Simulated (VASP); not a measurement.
Consider the following.

```
CELL_PARAMETERS angstrom
      1.49423    -2.58809     0.00000
      1.49423     2.58809     0.00000
      0.00000     0.00000     3.27064
ATOMIC_POSITIONS crystal
  Al 0.00000 0.00000 0.00000
  B  0.33333 0.66667 0.50000
  B  0.66667 0.33333 0.50000
```

Level of theory: r2SCAN meta-GGA, VASP's PBE PAW potentials (set 64) (plane waves; VASP). Settings: 520 eV cut-off, 13×13×11 Γ-centred mesh, tetrahedra with Blöchl corrections, potentials Al B.

Q: Tabulate the total density of states (states/eV per cell) against energy (eV; zero at the valence-band maximum or, without a gap, the Fermi level).

A: 
(E (eV), DOS (states/eV)): (-9.98, 0.59); (-9.74, 0.55); (-9.50, 0.59); (-9.26, 0.63); (-9.02, 0.70); (-8.90, 0.67); (-8.66, 0.65); (-8.42, 0.56); (-8.18, 0.54); (-7.94, 0.60); (-7.70, 0.69); (-7.46, 0.87); (-7.22, 0.67); (-6.98, 0.72); (-6.74, 0.71); (-6.62, 0.72); (-6.38, 0.73); (-6.14, 0.80); (-5.90, 0.81); (-5.66, 0.79); (-5.42, 0.86); (-5.18, 0.95); (-4.94, 0.99); (-4.70, 0.99); (-4.46, 1.01); (-4.34, 1.01); (-4.10, 0.90); (-3.86, 0.82); (-3.62, 0.73); (-3.38, 0.69); (-3.14, 0.66); (-2.90, 0.62); (-2.66, 0.59); (-2.42, 0.57); (-2.18, 0.54); (-2.06, 0.52); (-1.82, 0.43); (-1.58, 0.35); (-1.34, 0.28); (-1.10, 0.25); (-0.86, 0.25); (-0.62, 0.28); (-0.38, 0.30); (-0.14, 0.33); (0.10, 0.37); (0.22, 0.39); (0.46, 0.43); (0.70, 0.46); (0.94, 0.50); (1.18, 0.54); (1.42, 0.55); (1.66, 0.56); (1.90, 0.54); (2.14, 0.49); (2.38, 0.55); (2.50, 0.62); (2.74, 0.80); (2.98, 1.03); (3.22, 1.14); (3.46, 1.27)
Within 2 eV below the Fermi level the largest weight inside VASP's projection spheres is B p, then Al s.

The compound is AlB2 in the AlB2 type structure. It was relaxed first. The electron count is odd and the run is not spin-polarised, which forces a metal.
